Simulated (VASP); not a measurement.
Level of theory: PBEsol GGA, VASP's PBE PAW potentials (set 64) (plane waves; VASP).

VASP input:

POSCAR:
```
Eu
1
    3.3119136525    -0.0000000000     0.0000000000
    0.0000000000     3.3119136525    -0.0000000000
   -0.0000000000    -0.0000000000     3.3119136525
Eu
1
Direct
  0.0000000000   0.0000000000   0.0000000000
```

INCAR:
```
SYSTEM = Eu
PREC = Accurate
ENCUT = 400
EDIFF = 1E-6
NELM = 100
ALGO = Normal
LREAL = .FALSE.
LASPH = .TRUE.
ISMEAR = 0
SIGMA = 0.05
GGA = PS
LMAXMIX = 6
LWAVE = .FALSE.
LCHARG = .FALSE.
IBRION = 2
ISIF = 3
NSW = 60
EDIFFG = -0.01
```

File KPOINTS:
```
Automatic mesh
0
Gamma
7 7 7
0 0 0
```

POTCAR, in this order: Eu_2 (PBE.64 set). Program: vasp_std.

The run wrote:

### OUTCAR
```
 ion  position               nearest neighbor table
   1  0.000  0.000  0.000-
  LATTYP: Found a simple cubic cell.
 ALAT       =     3.3119136525
 Subroutine PRICEL returns:
 Original cell was already a primitive cell.
 Subroutine GETGRP returns: Found 48 space group operations
The static configuration has the point symmetry O_h .
The dynamic configuration has the point symmetry O_h .
 Subroutine INISYM returns: Found 48 space group operations
 Subroutine IBZKPT returns following result:
 Found     20 irreducible k-points:

 Following reciprocal coordinates:
            Coordinates               Weight
  0.000000  0.000000  0.000000      1.000000
  0.142857  0.000000  0.000000      6.000000
  0.285714  0.000000  0.000000      6.000000
  0.428571  0.000000  0.000000      6.000000
  0.142857  0.142857  0.000000     12.000000
  0.285714  0.142857  0.000000     24.000000
  0.428571  0.142857  0.000000     24.000000
  0.285714  0.285714  0.000000     12.000000
  0.428571  0.285714  0.000000     24.000000
  0.428571  0.428571  0.000000     12.000000
...
```

File OSZICAR:
```
       N       E                     dE             d eps       ncg     rms          rms(c)
DAV:   1     0.506483203389E+01    0.50648E+01   -0.35400E+03   376   0.692E+02
DAV:   2    -0.173419764591E+01   -0.67990E+01   -0.66912E+01   472   0.787E+01
DAV:   3    -0.182828317920E+01   -0.94086E-01   -0.94085E-01   368   0.682E+00
DAV:   4    -0.183173067484E+01   -0.34475E-02   -0.34475E-02   592   0.122E+00
DAV:   5    -0.183173168069E+01   -0.10059E-05   -0.10058E-05   360   0.212E-02    0.843E+00
DAV:   6    -0.185151045575E+01   -0.19779E-01   -0.77206E-03   536   0.973E-01    0.502E+00
DAV:   7    -0.186579316944E+01   -0.14283E-01   -0.14254E-02   512   0.131E+00    0.129E-01
DAV:   8    -0.186570376167E+01    0.89408E-04   -0.50671E-04   528   0.207E-01    0.296E-02
DAV:   9    -0.186570630892E+01   -0.25473E-05   -0.13223E-05   432   0.352E-02    0.106E-02
DAV:  10    -0.186570462874E+01    0.16802E-05   -0.53448E-06   512   0.181E-02    0.317E-03
DAV:  11    -0.186570472040E+01   -0.91660E-07   -0.11476E-07   288   0.301E-03
   1 F= -.18657047E+01 E0= -.18657047E+01  d E =-.186570E+01
```

**OUTCAR**
```
------------------------ aborting loop because EDIFF is reached ----------------------------------------
  FORCE on cell =-STRESS in cart. coord.  units (eV):
  Direction    XX          YY          ZZ          XY          YZ          ZX
  --------------------------------------------------------------------------------------
  Total        0.0073712      0.0073712      0.0073712      0.0000000      0.0000000      0.0000000
  in kB        0.3250961      0.3250961      0.3250961      0.0000000      0.0000000      0.0000000
  external PRESSURE =       0.3250961 kB  Pullay stress =       0.0000000 kB
  volume of cell :       36.33
      direct lattice vectors                 reciprocal lattice vectors
     3.311913652  0.000000000  0.000000000     0.301940239  0.000000000  0.000000000
     0.000000000  3.311913652  0.000000000     0.000000000  0.301940239  0.000000000
     0.000000000  0.000000000  3.311913652     0.000000000  0.000000000  0.301940239
 POSITION                                       TOTAL-FORCE (eV/Angst)
 -----------------------------------------------------------------------------------
      0.00000      0.00000      0.00000         0.000000      0.000000      0.000000
 -----------------------------------------------------------------------------------
    total drift:                               -0.000000      0.000000      0.000000
  FREE ENERGIE OF THE ION-ELECTRON SYSTEM (eV)
  ---------------------------------------------------
  free  energy   TOTEN  =        -1.8657047204 eV

  energy  without entropy=       -1.8657046337  energy(sigma->0) =       -1.86570468

 reached required accuracy - stopping structural energy minimisation
```
(Selected blocks of OUTCAR.)

The 4f electrons are frozen in the core of the lanthanide potential, so the 4f levels and their magnetism are missing.

The structure was generated: Eu was put into the simple-cubic type (Pm-3m), which need not be its known phase. It was relaxed first, which changed the volume by -34 %. The start is the result of an earlier pass.
